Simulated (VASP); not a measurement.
```xyz
3
Lattice="1.9050 -3.2996 0.0000 1.9050 3.2996 0.0000 0.0000 0.0000 6.1400" Properties=species:S:1:pos:R:3 pbc="T T T"
Sn     0.1200     0.0500     0.0000
Se     1.9050     1.0999     1.5350
Se     1.9050    -1.0999     4.6050
```

Method: PBE GGA, VASP's PBE PAW potentials (set 64) (plane waves; VASP). Settings: 400 eV cut-off, 5×5×3 Γ-centred mesh, Gaussian smearing of 0.050 eV, potentials Sn_d Se.

**Question.** The ions are relaxed. What does this cell relax into?

**Answer.** 
```xyz
3
Lattice="1.9050 -3.2996 0.0000 1.9050 3.2996 0.0000 0.0000 0.0000 6.1400" Properties=species:S:1:pos:R:3 pbc="T T T"
Sn     0.0395     0.0165     0.0001
Se     1.9458     1.1171     1.6001
Se     1.9447    -1.0836     4.5399
```
Space group P-3m1 (164), at a tolerance of 0.03 Å.

**Question.** How much energy does the relaxation gain?

**Answer.** The energy (σ→0) changes by -33.3 meV/atom, in 10 ionic steps.

```csv
step,E(σ→0) (eV),max force (eV/Å),pressure (GPa),volume (Å³)
1,-11.6650,0.944,5.89,77.19
2,-11.7444,0.385,4.09,77.19
3,-11.7639,0.079,2.83,77.19
4,-11.7639,0.085,2.90,77.19
5,-11.7646,0.049,2.98,77.19
6,-11.7647,0.056,3.04,77.19
7,-11.7649,0.017,3.06,77.19
8,-11.7649,0.017,3.06,77.19
9,-11.7649,0.010,3.04,77.19
10,-11.7649,0.006,3.02,77.19
```

The compound is SnSe2 in the 1T layered structure. In the starting cell atoms are displaced from their ideal sites. This run relaxes the ions in a fixed cell.
